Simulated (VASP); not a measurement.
# Fe2As: U from linear response, part 2 of 3

Aim: the Hubbard U of Fe2As from the response of a shell to a shift of its potential. The start is a cell from a database of measured crystal structures.

VASP 6.6.1, plane waves and PAW; the level of theory is named at each step.

Still holding for the runs below: The magnetic state follows from one typed start and may not be the lowest. The k-mesh is coarse for a metal.

So far. Step 3 (Shifted potential, frozen density, alpha -0.2): Energy at zero smearing: -45.25398 eV.

The database entry behind the starting cell is an old determination (1935), so it need not match the best structure at ambient conditions.

## 4. Shifted potential, relaxed density, alpha -0.2

Level of this step: PBEsol, with a shift of one shell's potential, spin-polarised from a ferromagnetic start; plane waves and PAW (Fe, Fe, As) (VASP).

With self-consistency the other electrons screen the shift.

Input file INCAR:

```
SYSTEM = Fe2As
PREC = Accurate
ENCUT = 350
EDIFF = 1E-06
NELM = 150
ISMEAR = 1
SIGMA = 0.1
LREAL = .FALSE.
ALGO = Normal
GGA = PS
NBANDS = 30
ISPIN = 2
MAGMOM = 3 3 3 3 0 0
LMAXMIX = 4
LORBIT = 11
LWAVE = .FALSE.
LCHARG = .FALSE.
KPAR = 2
AMIX = 0.2
BMIX = 1E-04
AMIX_MAG = 0.8
BMIX_MAG = 1E-04
LDAU = .TRUE.
LDAUTYPE = 3
LDAUL = 2 -1 -1
LDAUU = -0.2 0 0
LDAUJ = -0.2 0 0
```

Input file POSCAR:

```
Fe2As
1.0
    3.6270000000      0.0000000000      0.0000000000
    0.0000000000      3.6270000000      0.0000000000
    0.0000000000      0.0000000000      5.9730000000
Fe Fe As
1 3 2
Direct
    0.5000000000      0.0000000000      0.6700000000
    0.0000000000      0.5000000000      0.3300000000
    0.5000000000      0.5000000000      0.0000000000
    0.0000000000      0.0000000000      0.0000000000
    0.5000000000      0.0000000000      0.2650000000
    0.0000000000      0.5000000000      0.7350000000
```

Input file KPOINTS:

```
Automatic mesh
0
Gamma
4 4 3
0 0 0
```

PAW data sets: Fe, Fe and As (PBE family, release 64).

Command:

```sh
$ mpirun -np 2 vasp_std
```

The program printed:

```text
[banner, memory and clock lines left out]
running    2 mpi-ranks, on    1 nodes
 distrk:  each k-point on    1 cores,    2 groups
 distr:  one band on    1 cores,    1 groups

 POSCAR found type information on POSCAR FeFeAs
 POSCAR found :  3 types and       6 ions
 [... a notice as in an earlier step ...]

 LDA part: xc-table for (Slater+PW92), standard interpolation
 found WAVECAR, reading the header
 POSCAR, INCAR and KPOINTS ok, starting setup
 FFT: planning ... GRIDC
 FFT: planning ... GRID_SOFT
 FFT: planning ... GRID
 reading WAVECAR
 the WAVECAR file was read successfully
 initial charge from wavefunction
 entering main loop
       N       E                     dE             d eps       ncg     rms          rms(c)
DAV:   1    -0.452512312527E+02   -0.45251E+02   -0.91728E-02  2380   0.255E+00    0.270E+00
DAV:   2    -0.460700699644E+02   -0.81884E+00   -0.40641E+00  2366   0.252E+01    0.152E+01
DAV:   3    -0.452185816934E+02    0.85149E+00   -0.16584E+00  2466   0.222E+01    0.483E-01
DAV:   4    -0.452283354342E+02   -0.97537E-02   -0.50565E-02  1884   0.204E+00    0.855E-01
DAV:   5    -0.452268947909E+02    0.14406E-02   -0.84325E-03  2030   0.133E+00    0.421E-01
DAV:   6    -0.452264928032E+02    0.40199E-03   -0.12304E-03  2194   0.564E-01    0.109E-01
DAV:   7    -0.452264967165E+02   -0.39134E-05   -0.17379E-04  1906   0.158E-01    0.619E-02
DAV:   8    -0.452264935131E+02    0.32035E-05   -0.52896E-05  1884   0.799E-02    0.422E-02
DAV:   9    -0.452264900086E+02    0.35045E-05   -0.13214E-05  1970   0.465E-02    0.176E-02
DAV:  10    -0.452264913545E+02   -0.13460E-05   -0.69810E-06  1268   0.384E-02    0.850E-03
DAV:  11    -0.452264915240E+02   -0.16951E-06   -0.10031E-06   782   0.180E-02
   1 F= -.45226492E+02 E0= -.45227840E+02  d E =0.404523E-02  mag=     6.0672
```

It took 17 s on 2 MPI ranks of AMD EPYC 7R43, shared host; peak memory 0.28 GiB.

OUTCAR, selected parts (step 4):

```text
 Found     12 irreducible k-points:

   NELECT =      42.0000    total number of electrons

 E-fermi :   6.8988

 spin component 1
 k-point     1 :       0.0000    0.0000    0.0000
  band No.  band energies     occupation
    ...
     20       5.6794      1.00000
     21       6.2623      1.00000
     22       6.3107      1.00000
     23       6.3107      1.00000
     24       6.5269      1.00000
     25       7.4286     -0.00000
     26       8.2668     -0.00000
     27       9.1144      0.00000
     28       9.1231      0.00000
     29       9.1231      0.00000
    ...

 k-point     2 :       0.2500    0.0000    0.0000
  band No.  band energies     occupation
    ...
     20       5.7750      1.00000
     21       6.0091      1.00000
     22       6.2687      1.00000
     23       6.2839      1.00000
     24       6.3133      1.00000
     25       7.4951     -0.00000
     26       7.6224     -0.00000
     27       8.2760     -0.00000
     28       9.6760      0.00000
     29      11.2249      0.00000
    ...

 k-point     3 :       0.5000    0.0000    0.0000
  band No.  band energies     occupation
    ...
     20       5.5574      1.00000
     21       5.7653      1.00000
     22       5.7818      1.00000
     23       6.4329      1.00000
     24       6.4437      1.00000
     25       7.2065     -0.00006
     26       7.2088     -0.00005
     27       9.5016      0.00000
     28       9.5173      0.00000
     29      11.6187      0.00000
    ...

 k-point     4 :       0.2500    0.2500    0.0000
  band No.  band energies     occupation
    ...
     20       5.6800      1.00000
     21       5.9159      1.00000
     22       6.0898      1.00000
     23       6.1365      1.00000
     24       6.1876      1.00000
     25       7.3283     -0.00000
     26       7.6558     -0.00000
     27       7.7040     -0.00000
     28       8.0053     -0.00000
     29      11.4169      0.00000
    ...

  Total       -5.3347696     -5.3347696     -7.2505580      0.0000000      0.0000000      0.0000000
  in kB     -108.7773870   -108.7773870   -147.8408280      0.0000000      0.0000000      0.0000000
  external PRESSURE =    -121.7985340 kB  Pullay stress =       0.0000000 kB

 POSITION                                       TOTAL-FORCE (eV/Angst)
 -----------------------------------------------------------------------------------
      1.81350      0.00000      4.00191         0.000000      0.000000      0.195786
      0.00000      1.81350      1.97109         0.000000      0.000000     -0.186702
      1.81350      1.81350      0.00000         0.000000      0.000000      0.009092
      0.00000      0.00000      0.00000         0.000000      0.000000      0.009092
      1.81350      0.00000      1.58285         0.000000      0.000000     -0.273283
      0.00000      1.81350      4.39015         0.000000      0.000000      0.246015
 -----------------------------------------------------------------------------------
    total drift:                                0.000000     -0.000000     -0.000255

  FREE ENERGIE OF THE ION-ELECTRON SYSTEM (eV)
  ---------------------------------------------------
  free  energy   TOTEN  =       -45.2264915240 eV

  energy  without entropy=      -45.2305367536  energy(sigma->0) =      -45.22783993

 total charge
# of ion       s       p       d       tot
------------------------------------------
    1        0.360   0.394   6.281   7.035
    2        0.356   0.389   6.322   7.066
    3        0.417   0.559   6.459   7.435
    4        0.417   0.559   6.459   7.435
    5        1.181   1.549   0.118   2.848
    6        1.181   1.551   0.118   2.850
--------------------------------------------------
tot          3.911   5.001  25.757  34.669

 magnetization (x)
# of ion       s       p       d       tot
------------------------------------------
    1        0.015   0.000   2.222   2.237
    2        0.014  -0.000   2.165   2.178
    3       -0.003  -0.011   0.946   0.932
    4       -0.003  -0.011   0.946   0.932
    5        0.005  -0.068  -0.005  -0.069
    6        0.005  -0.068  -0.005  -0.069
--------------------------------------------------
tot          0.031  -0.160   6.269   6.141

[... 9 parts as in an earlier step ...]

[... 9 further parts left out ...]
```

This step gave:

- electronic cycles: 11
- free energy (TOTEN): -45.23 eV
- energy at zero smearing: -45.23 eV
- Fermi energy: 6.899 eV
- moment of the cell, from the last line of the log: 6.067 μB

Spin moment in the PAW sphere by atom:

```
atom  spin moment in the PAW sphere (μB)
 Fe1                                2.24
 Fe2                                2.18
 Fe3                                0.93
 Fe4                                0.93
 As5                               -0.07
 As6                               -0.07
```

Force by atom:

```
atom  x (eV/Å)  y (eV/Å)  z (eV/Å)   size
 Fe1     0.000     0.000     0.196  0.196
 Fe2     0.000     0.000    -0.187  0.187
 Fe3     0.000     0.000     0.009  0.009
 Fe4     0.000     0.000     0.009  0.009
 As5     0.000     0.000    -0.273  0.273
 As6     0.000     0.000     0.246  0.246
```

Energy at zero smearing: -45.22784 eV.

The run ends at a pressure of -12.18 GPa, with forces up to 0.27 eV/Å.

## 5. Shifted potential, frozen density, alpha -0.1

INCAR, as its differences from that of step 4:

```diff
@@ -25,3 +25,4 @@
 LDAUL = 2 -1 -1
-LDAUU = -0.2 0 0
-LDAUJ = -0.2 0 0
+LDAUU = -0.1 0 0
+LDAUJ = -0.1 0 0
+ICHARG = 11
```

POSCAR is that of step 4.

KPOINTS is that of step 4.

The run starts from files that an earlier step left in the folder.

Command:

```sh
$ mpirun -np 2 vasp_std
```

The program printed:

```text
[... set-up lines as in an earlier step ...]
 entering main loop
       N       E                     dE             d eps       ncg     rms          rms(c)
DAV:   1    -0.458647931430E+02   -0.45865E+02   -0.24740E-02  2410   0.131E+00
DAV:   2    -0.458648919631E+02   -0.98820E-04   -0.98821E-04  1440   0.235E-01
DAV:   3    -0.458648923271E+02   -0.36399E-06   -0.36398E-06  1546   0.125E-02
   1 F= -.45864892E+02 E0= -.45866047E+02  d E =0.346318E-02  mag=     6.0691
```

Wall time 6 s (2 MPI ranks); peak memory 0.27 GiB.

OUTCAR, selected parts (step 5):

```text
   NELECT =      42.0000    total number of electrons

 E-fermi :   6.8981

 spin component 1
 k-point     1 :       0.0000    0.0000    0.0000
  band No.  band energies     occupation
    ...
     20       5.7053      1.00000
     21       6.2390      1.00000
     22       6.2759      1.00000
     23       6.2759      1.00000
     24       6.4748      1.00000
     25       7.3807     -0.00000
     26       8.2904     -0.00000
     27       9.1028      0.00000
     28       9.1028      0.00000
     29       9.1151      0.00000
    ...

 k-point     2 :       0.2500    0.0000    0.0000
  band No.  band energies     occupation
    ...
     20       5.7613      1.00000
     21       5.9857      1.00000
     22       6.2440      1.00000
     23       6.2611      1.00000
     24       6.2830      1.00000
     25       7.4773     -0.00000
     26       7.6037     -0.00000
     27       8.2744     -0.00000
     28       9.6631      0.00000
     29      11.2284      0.00000
    ...

  Total       -5.8695284     -5.8695284     -7.3281745      0.0000000      0.0000000      0.0000000
  in kB     -119.6812624   -119.6812624   -149.4234492      0.0000000      0.0000000      0.0000000
  external PRESSURE =    -129.5953246 kB  Pullay stress =       0.0000000 kB

 POSITION                                       TOTAL-FORCE (eV/Angst)
 -----------------------------------------------------------------------------------
      1.81350      0.00000      4.00191         0.000000      0.000000      0.244661
      0.00000      1.81350      1.97109         0.000000      0.000000     -0.251553
      1.81350      1.81350      0.00000         0.000000      0.000000      0.062906
      0.00000      0.00000      0.00000         0.000000      0.000000      0.062906
      1.81350      0.00000      1.58285         0.000000      0.000000     -0.401788
      0.00000      1.81350      4.39015         0.000000      0.000000      0.282868
 -----------------------------------------------------------------------------------
    total drift:                                0.000000     -0.000000      0.138953

  FREE ENERGIE OF THE ION-ELECTRON SYSTEM (eV)
  ---------------------------------------------------
  free  energy   TOTEN  =       -45.8648923271 eV

  energy  without entropy=      -45.8683555084  energy(sigma->0) =      -45.86604672

 magnetization (x)
# of ion       s       p       d       tot
------------------------------------------
    1        0.014  -0.001   2.262   2.276
    2        0.013  -0.001   2.141   2.153
    3       -0.003  -0.011   0.941   0.926
    4       -0.003  -0.011   0.941   0.926
    5        0.005  -0.069  -0.006  -0.070
    6        0.005  -0.072  -0.005  -0.072
--------------------------------------------------
tot          0.030  -0.166   6.274   6.139

[... 10 parts as in an earlier step ...]

[... 12 further parts left out ...]
```

Numbers from this step:

```yaml
electronic_cycles: 3
free_energy_toten: -45.86 eV
energy_at_zero_smearing: -45.87 eV
fermi_energy: 6.898 eV
moment_of_the_cell_from_the_last_line_of_the_log: 6.069 μB
```

Spin moment in the PAW sphere by atom:

```
atom  spin moment in the PAW sphere (μB)
 Fe1                                2.28
 Fe2                                2.15
 Fe3                                0.93
 Fe4                                0.93
 As5                               -0.07
 As6                               -0.07
```

Energy at zero smearing: -45.86605 eV.

## 6. Shifted potential, relaxed density, alpha -0.1

INCAR, as its differences from that of step 5:

```diff
@@ -27,2 +27 @@
 LDAUJ = -0.1 0 0
-ICHARG = 11
```

POSCAR is that of step 5.

KPOINTS is that of step 5.

Command:

```sh
$ mpirun -np 2 vasp_std
```

The program printed:

```text
[... set-up lines as in an earlier step ...]
 entering main loop
       N       E                     dE             d eps       ncg     rms          rms(c)
DAV:   1    -0.458640123388E+02   -0.45864E+02   -0.22651E-02  2394   0.123E+00    0.133E+00
DAV:   2    -0.460672084317E+02   -0.20320E+00   -0.95886E-01  2342   0.125E+01    0.798E+00
DAV:   3    -0.458555525743E+02    0.21166E+00   -0.64675E-01  2458   0.111E+01    0.315E-01
DAV:   4    -0.458584737416E+02   -0.29212E-02   -0.10111E-02  1918   0.956E-01    0.370E-01
DAV:   5    -0.458582588929E+02    0.21485E-03   -0.16005E-03  2034   0.572E-01    0.197E-01
DAV:   6    -0.458581695008E+02    0.89392E-04   -0.29225E-04  2240   0.263E-01    0.542E-02
DAV:   7    -0.458581707007E+02   -0.11999E-05   -0.51831E-05  1938   0.818E-02    0.341E-02
DAV:   8    -0.458581690511E+02    0.16497E-05   -0.10589E-05  1914   0.468E-02    0.150E-02
DAV:   9    -0.458581695220E+02   -0.47095E-06   -0.55618E-06  1084   0.215E-02
   1 F= -.45858170E+02 E0= -.45859659E+02  d E =0.446925E-02  mag=     6.0682
```

It took 16 s on 2 MPI ranks; peak memory 0.27 GiB; 31 s of CPU time.

From OUTCAR (step 6):

```text
   NELECT =      42.0000    total number of electrons

 E-fermi :   6.8845

 spin component 1
 k-point     1 :       0.0000    0.0000    0.0000
  band No.  band energies     occupation
    ...
     20       5.6722      1.00000
     21       6.2456      1.00000
     22       6.2926      1.00000
     23       6.2926      1.00000
     24       6.5011      1.00000
     25       7.4050     -0.00000
     26       8.2699     -0.00000
     27       9.1127      0.00000
     28       9.1127      0.00000
     29       9.1144      0.00000
    ...

 k-point     2 :       0.2500    0.0000    0.0000
  band No.  band energies     occupation
    ...
     20       5.7605      1.00000
     21       5.9919      1.00000
     22       6.2516      1.00000
     23       6.2679      1.00000
     24       6.2927      1.00000
     25       7.4830     -0.00000
     26       7.6102     -0.00000
     27       8.2685     -0.00000
     28       9.6666      0.00000
     29      11.2257      0.00000
    ...

  Total       -5.4614574     -5.4614574     -7.3020211      0.0000000      0.0000000      0.0000000
  in kB     -111.3605856   -111.3605856   -148.8901742      0.0000000      0.0000000      0.0000000
  external PRESSURE =    -123.8704484 kB  Pullay stress =       0.0000000 kB

 POSITION                                       TOTAL-FORCE (eV/Angst)
 -----------------------------------------------------------------------------------
      1.81350      0.00000      4.00191         0.000000      0.000000      0.186537
      0.00000      1.81350      1.97109         0.000000      0.000000     -0.182134
      1.81350      1.81350      0.00000         0.000000      0.000000      0.004731
      0.00000      0.00000      0.00000         0.000000      0.000000      0.004731
      1.81350      0.00000      1.58285         0.000000      0.000000     -0.236285
      0.00000      1.81350      4.39015         0.000000      0.000000      0.222422
 -----------------------------------------------------------------------------------
    total drift:                                0.000000     -0.000000      0.000100

  FREE ENERGIE OF THE ION-ELECTRON SYSTEM (eV)
  ---------------------------------------------------
  free  energy   TOTEN  =       -45.8581695220 eV

  energy  without entropy=      -45.8626387746  energy(sigma->0) =      -45.85965927

 magnetization (x)
# of ion       s       p       d       tot
------------------------------------------
    1        0.014  -0.000   2.195   2.209
    2        0.014  -0.000   2.166   2.179
    3       -0.003  -0.011   0.961   0.946
    4       -0.003  -0.011   0.961   0.946
    5        0.005  -0.069  -0.005  -0.069
    6        0.005  -0.069  -0.005  -0.069
--------------------------------------------------
tot          0.031  -0.161   6.272   6.143

[... 9 parts as in an earlier step ...]

[... 13 further parts left out ...]
```

This step gave:

- electronic cycles: 9
- energy at zero smearing: -45.86 eV
- Fermi energy: 6.885 eV
- moment of the cell, from the last line of the log: 6.068 μB

Spin moment in the PAW sphere by atom:

```
atom  spin moment in the PAW sphere (μB)
 Fe1                                2.21
 Fe2                                2.18
 Fe3                                0.95
 Fe4                                0.95
 As5                               -0.07
 As6                               -0.07
```

Force by atom:

```
atom  x (eV/Å)  y (eV/Å)  z (eV/Å)   size
 Fe1     0.000     0.000     0.187  0.187
 Fe2     0.000     0.000    -0.182  0.182
 Fe3     0.000     0.000     0.005  0.005
 Fe4     0.000     0.000     0.005  0.005
 As5     0.000     0.000    -0.236  0.236
 As6     0.000     0.000     0.222  0.222
```

Energy at zero smearing: -45.85966 eV.

The run ends at a pressure of -12.39 GPa, with forces up to 0.24 eV/Å.

## 7. Shifted potential, frozen density, alpha 0.1

INCAR, as its differences from that of step 6:

```diff
@@ -25,3 +25,4 @@
 LDAUL = 2 -1 -1
-LDAUU = -0.1 0 0
-LDAUJ = -0.1 0 0
+LDAUU = 0.1 0 0
+LDAUJ = 0.1 0 0
+ICHARG = 11
```

POSCAR is that of step 6.

KPOINTS is that of step 6.

The WAVECAR or CHGCAR of an earlier step is read.

Command:

```sh
$ mpirun -np 2 vasp_std
```

The program printed:

```text
[... set-up lines as in an earlier step ...]
 entering main loop
       N       E                     dE             d eps       ncg     rms          rms(c)
DAV:   1    -0.471343865754E+02   -0.47134E+02   -0.26523E-02  2432   0.132E+00
DAV:   2    -0.471344891723E+02   -0.10260E-03   -0.10260E-03  1446   0.238E-01
DAV:   3    -0.471344895538E+02   -0.38149E-06   -0.38145E-06  1532   0.130E-02
   1 F= -.47134490E+02 E0= -.47136497E+02  d E =0.602239E-02  mag=     6.0691
```

Run time: 6.2 s. Hardware: 2 MPI ranks; peak memory 0.28 GiB; 11 s of CPU time.

OUTCAR, selected parts (step 7):

```text
  Total       -4.7378564     -4.7378564     -7.1532596      0.0000000      0.0000000      0.0000000
  in kB      -96.6061663    -96.6061663   -145.8568871      0.0000000      0.0000000      0.0000000
  external PRESSURE =    -113.0230732 kB  Pullay stress =       0.0000000 kB

 POSITION                                       TOTAL-FORCE (eV/Angst)
 -----------------------------------------------------------------------------------
      1.81350      0.00000      4.00191         0.000000      0.000000      0.113778
      0.00000      1.81350      1.97109         0.000000      0.000000     -0.105002
      1.81350      1.81350      0.00000         0.000000      0.000000     -0.064025
      0.00000      0.00000      0.00000         0.000000      0.000000     -0.064025
      1.81350      0.00000      1.58285         0.000000      0.000000      0.004900
      0.00000      1.81350      4.39015         0.000000      0.000000      0.114374
 -----------------------------------------------------------------------------------
    total drift:                                0.000000     -0.000000     -0.144190

  FREE ENERGIE OF THE ION-ELECTRON SYSTEM (eV)
  ---------------------------------------------------
  free  energy   TOTEN  =       -47.1344895538 eV

  energy  without entropy=      -47.1405119465  energy(sigma->0) =      -47.13649702

 magnetization (x)
# of ion       s       p       d       tot
------------------------------------------
    1        0.013   0.000   2.065   2.077
    2        0.014   0.000   2.196   2.210
    3       -0.003  -0.011   1.012   0.998
    4       -0.003  -0.011   1.012   0.998
    5        0.005  -0.069  -0.005  -0.069
    6        0.005  -0.067  -0.005  -0.067
--------------------------------------------------
tot          0.031  -0.157   6.275   6.149

[... 2 parts as in an earlier step ...]

[... 1 further part left out ...]
[key lines of the parts left out:]
E-fermi :   6.8401
```

Energy at zero smearing: -47.13650 eV.

[end of part 2 of 3]

[Lines on the potential files, build, host, timing and source positions are cut from VASP's logs without a mark.]

[Logs are printed without paths, hosts, clocks, repeated set-up lines and the standing remarks that a program may print on its own settings, such as how far it seeks lower states.]

[Hosts, paths, dates, database ids (printed as entryN), source tags and the programs' standing remarks are cut or masked in the printed files.]

[In band tables of VASP the shares of atoms and orbitals are scaled to a sum of 1 inside the atoms' spheres.]

[Runs that stopped without an error message from VASP are left out.]
